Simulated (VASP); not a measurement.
Calculation: LDA (Ceperley-Alder, Perdew-Zunger) with spin-orbit coupling, VASP's LDA PAW potentials (set 64) (plane waves; VASP).

VASP input:

### INCAR
```
LORBIT  =  11   ! lm-projected
LSORBIT  =  .True.
LREAL  =  .False.
EDIFF  =  1E-6   ! SCF stop (eV)
LWAVE  =  .False.
GGA_COMPAT  =  .False.
LASPH  =  .True.   ! aspherical one-centre terms
LMAXMIX  =  4
ENCUT  =  300   ! plane-wave cut-off (eV)
PREC  =  Accurate
MAGMOM  =  0.0 0.0 0.0 0.0 0.0 0.0
ALGO  =  Normal   ! blocked Davidson
SYSTEM  =  CdPd
ISIF  =  2
NELM  =  100   ! most electronic steps
LNONCOLLINEAR  =  .True.
ISMEAR  =  -1
SIGMA  =  0.1   ! width (eV)
LCHARG  =  .False.
```

### POSCAR
```
CdPd
1
    3.0372600000     0.0000000000     0.0000000000
    0.0000000000     3.0372600000     0.0000000000
    0.0000000000     0.0000000000     3.6934900000
Cd Pd
1 1
Direct
 -0.0108960000   0.0084010000  -0.0004200000
  0.5108960000   0.4915990000   0.5004200000
```

### KPOINTS
```
Automatic
0
G
 9 9 8
0 0 0
```

POTCAR, in this order: Cd Pd (LDA.64 set). Program: vasp_ncl.

What VASP printed:

OUTCAR:
```
 ion  position               nearest neighbor table
   1  0.989  0.008  1.000-   2 2.77   2 2.77   2 2.82   2 2.83   2 2.84   2 2.84   2 2.89   2 2.90
  LATTYP: Found a simple tetragonal cell.
 ALAT       =     3.0372600000
 C/A-ratio  =     1.2160598698
 Subroutine PRICEL returns:
 Original cell was already a primitive cell.
 Subroutine GETGRP returns: Found  1 space group operations
The static configuration has the point symmetry C_1 .
The dynamic configuration has the point symmetry C_1 .
The overall configuration has the point symmetry C_1 .
 Subroutine INISYM returns: Found  1 space group operations
 Subroutine IBZKPT returns following result:
 Found    648 irreducible k-points:

 Following reciprocal coordinates:
            Coordinates               Weight
  0.000000  0.000000  0.000000      1.000000
  0.111111  0.000000  0.000000      1.000000
 -0.111111  0.000000  0.000000      1.000000
  0.000000  0.111111  0.000000      1.000000
  0.000000 -0.111111  0.000000      1.000000
  0.222222  0.000000  0.000000      1.000000
 -0.222222  0.000000  0.000000      1.000000
  0.000000  0.222222  0.000000      1.000000
...
```

**OSZICAR**
```
       N       E                     dE             d eps       ncg     rms          rms(c)
DAV:   1     0.116596928904E+03    0.11660E+03   -0.85711E+03 40162   0.964E+02
DAV:   2    -0.602975849881E+01   -0.12263E+03   -0.11725E+03 41836   0.297E+02
DAV:   3    -0.916515180644E+01   -0.31354E+01   -0.31237E+01 44892   0.542E+01
DAV:   4    -0.918076344718E+01   -0.15612E-01   -0.15609E-01 42004   0.348E+00
DAV:   5    -0.918099418875E+01   -0.23074E-03   -0.23074E-03 44028   0.470E-01    0.744E+00
DAV:   6    -0.893044396685E+01    0.25055E+00   -0.46851E-01 42734   0.109E+01    0.553E+00
DAV:   7    -0.889112205005E+01    0.39322E-01   -0.89495E-02 42004   0.305E+00    0.225E+00
DAV:   8    -0.888666178844E+01    0.44603E-02   -0.10694E-02 42736   0.124E+00    0.656E-01
DAV:   9    -0.888651193359E+01    0.14985E-03   -0.41716E-04 41582   0.226E-01    0.102E-01
DAV:  10    -0.888648351966E+01    0.28414E-04   -0.87329E-05 43018   0.102E-01    0.325E-02
DAV:  11    -0.888647816872E+01    0.53509E-05   -0.22609E-05 41764   0.521E-02    0.102E-02
DAV:  12    -0.888647779659E+01    0.37214E-06   -0.17966E-06 37354   0.200E-02
   1 F= -.88864778E+01 E0= -.88764818E+01  d E =-.199920E-01  mag=     0.0000    -0.0000     0.0000
```

**OUTCAR**
```
------------------------ aborting loop because EDIFF is reached ----------------------------------------
  FORCE on cell =-STRESS in cart. coord.  units (eV):
  Direction    XX          YY          ZZ          XY          YZ          ZX
  --------------------------------------------------------------------------------------
  Total       -1.6702399     -1.6573853     -1.5400030     -0.0444390     -0.0035892      0.0045258
  in kB      -78.5395804    -77.9351187    -72.4154567     -2.0896531     -0.1687763      0.2128146
  external PRESSURE =     -76.2967186 kB  Pullay stress =       0.0000000 kB
  volume of cell :       34.07
      direct lattice vectors                 reciprocal lattice vectors
     3.037260000  0.000000000  0.000000000     0.329244121  0.000000000  0.000000000
     0.000000000  3.037260000  0.000000000     0.000000000  0.329244121  0.000000000
     0.000000000  0.000000000  3.693490000     0.000000000  0.000000000  0.270746638
 POSITION                                       TOTAL-FORCE (eV/Angst)
 -----------------------------------------------------------------------------------
      3.00417      0.02552      3.69194         0.241977     -0.187770      0.017503
      1.55172      1.49311      1.84830        -0.241977      0.187770     -0.017503
 -----------------------------------------------------------------------------------
    total drift:                               -0.000795      0.001312     -0.000041
  FREE ENERGIE OF THE ION-ELECTRON SYSTEM (eV)
  ---------------------------------------------------
  free  energy   TOTEN  =        -8.8864777966 eV

  energy  without entropy=       -8.8664857677  energy(sigma->0) =       -8.87648178

 total charge

# of ion       s       p       d       tot
------------------------------------------
    1        0.513   0.369   9.470  10.352
    2        0.417   0.382   8.578   9.377
--------------------------------------------------
tot          0.930   0.751  18.048  19.729

 magnetization (x)

# of ion       s       p       d       tot
------------------------------------------
    1       -0.000  -0.000   0.000  -0.000
    2        0.000   0.000   0.000   0.000
--------------------------------------------------
tot          0.000   0.000   0.000   0.000

 magnetization (y)

# of ion       s       p       d       tot
------------------------------------------
    1       -0.000  -0.000  -0.000  -0.000
    2       -0.000  -0.000   0.000  -0.000
--------------------------------------------------
tot         -0.000  -0.000   0.000  -0.000

 magnetization (z)

# of ion       s       p       d       tot
------------------------------------------
    1        0.000   0.000   0.000   0.000
    2       -0.000  -0.000  -0.000  -0.000
--------------------------------------------------
tot          0.000   0.000  -0.000   0.000

 Ion:    1  E_soc:     -0.0665126

 Ion:    2  E_soc:     -0.0685782
```
(Selected blocks of OUTCAR.)

At this cut-off the stress carries a Pulay error, which pulls relaxed volumes low.

The structure comes from a computed database's CdPd entry; how it stands against other phases isn't given here. The cell was not relaxed at this level, atoms are displaced from their ideal sites. The run is one of a series of settings (GGA_COMPAT = .FALSE., LNONCOLLINEAR = .TRUE., LSORBIT = .TRUE., MAGMOM = 0.0 0.0 0.0 0.0 0.0 0.0, program vasp_ncl against the base run), some of them coarse on purpose.
